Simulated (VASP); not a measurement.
VASP input:

### POSCAR
```
Er
1
    1.8156000000    -3.1447110000     0.0000000000
    1.8156000000     3.1447110000     0.0000000000
    0.0000000000     0.0000000000     5.7018000000
Er
2
Direct
  0.3584300705   0.7076637828   0.2500000000
  0.6666670000   0.3333330000   0.7500000000
```

INCAR:
```
SYSTEM = Er
PREC = Accurate
ENCUT = 400
EDIFF = 1E-6
NELM = 100
ALGO = Normal
LREAL = .FALSE.
LASPH = .TRUE.
ISMEAR = 1
SIGMA = 0.1
GGA = PE
LMAXMIX = 6
LWAVE = .FALSE.
LCHARG = .FALSE.
ISIF = 2
IBRION = 2
NSW = 0
EDIFFG = -0.01
```

### KPOINTS
```
Automatic mesh
0
Gamma
9 9 5
0 0 0
```

POTCAR, in this order: Er_3 (PBE.64 set). Program: vasp_std.

What VASP printed:

standard output:
```
 POSCAR found type information on POSCAR Er
 POSCAR found :  1 types and       2 ions
 Reading from existing POTCAR
 Reading from existing POTCAR
 LDA part: xc-table for (Slater+PW92), standard interpolation
 POSCAR, INCAR and KPOINTS ok, starting setup
 WAVECAR not read
 entering main loop
       N       E                     dE             d eps       ncg     rms          rms(c)
DAV:   1     0.402578276342E+02    0.40258E+02   -0.77992E+03  5437   0.116E+03
DAV:   2    -0.663890534829E+01   -0.46897E+02   -0.45677E+02  5355   0.480E+02
DAV:   3    -0.885561419908E+01   -0.22167E+01   -0.20809E+01  5822   0.538E+01
DAV:   4    -0.895677133490E+01   -0.10116E+00   -0.98342E-01  5882   0.105E+01
DAV:   5    -0.896174939188E+01   -0.49781E-02   -0.49157E-02  5561   0.178E+00    0.237E+01
DAV:   6    -0.894964832810E+01    0.12101E-01   -0.36579E-02  5368   0.343E+00    0.140E+01
DAV:   7    -0.895552071162E+01   -0.58724E-02   -0.63342E-02  5242   0.452E+00    0.353E-01
DAV:   8    -0.895528882341E+01    0.23189E-03   -0.43218E-03  5209   0.104E+00    0.836E-02
DAV:   9    -0.895530235964E+01   -0.13536E-04   -0.21581E-04  5575   0.196E-01    0.334E-02
DAV:  10    -0.895529555396E+01    0.68057E-05   -0.29782E-05  5431   0.688E-02    0.441E-02
DAV:  11    -0.895529650751E+01   -0.95355E-06   -0.19024E-06  3743   0.199E-02
   1 F= -.89552965E+01 E0= -.89549738E+01  d E =-.968087E-03
```

File OUTCAR:
```
------------------------ aborting loop because EDIFF is reached ----------------------------------------
  FORCE on cell =-STRESS in cart. coord.  units (eV):
  Direction    XX          YY          ZZ          XY          YZ          ZX
  --------------------------------------------------------------------------------------
  Total       -0.7306586     -0.8534537     -0.9794864      0.1323561      0.0000000      0.0000000
  in kB      -17.9796895    -21.0013710    -24.1027235      3.2569541      0.0000000      0.0000000
  external PRESSURE =     -21.0279280 kB  Pullay stress =       0.0000000 kB
  volume of cell :       65.11
      direct lattice vectors                 reciprocal lattice vectors
     1.815600000 -3.144711000  0.000000000     0.275391055 -0.158997122  0.000000000
     1.815600000  3.144711000  0.000000000     0.275391055  0.158997122  0.000000000
     0.000000000  0.000000000  5.701800000     0.000000000  0.000000000  0.175383212
 POSITION                                       TOTAL-FORCE (eV/Angst)
 -----------------------------------------------------------------------------------
      1.93560      1.09824      1.42545        -0.163711     -0.076239     -0.000000
      1.81560     -1.04824      4.27635         0.163711      0.076239      0.000000
 -----------------------------------------------------------------------------------
    total drift:                                0.000003     -0.000008      0.000000
  FREE ENERGIE OF THE ION-ELECTRON SYSTEM (eV)
  ---------------------------------------------------
  free  energy   TOTEN  =        -8.9552965075 eV

  energy  without entropy=       -8.9543284204  energy(sigma->0) =       -8.95497381
```
(Selected blocks of OUTCAR.)

**Question.** The run ends quietly. Is anything wrong with it?

**Answer.** The cause: NSW = 0, so the ions never move. The run ends without an error. Against the sound run, the energy per atom (σ→0) goes up by 0.006 eV/atom; the pressure rises by 0.07 GPa; the largest force rises by 0.173 eV/Å. To mend it, set NSW = 40.

The mended run (PBE GGA, plane waves, VASP's PBE PAW potentials (set 64)) converges, and its OSZICAR ends with
```
   5 F= -.89669939E+01 E0= -.89667820E+01  d E =-.116973E-01
```

The compound is Er in the hcp structure. The cell was not relaxed at this level, atoms are displaced from their ideal sites. The 4f electrons are frozen in the core of the lanthanide potential, so 4f levels, which can set the real gap, and their magnetism are missing.
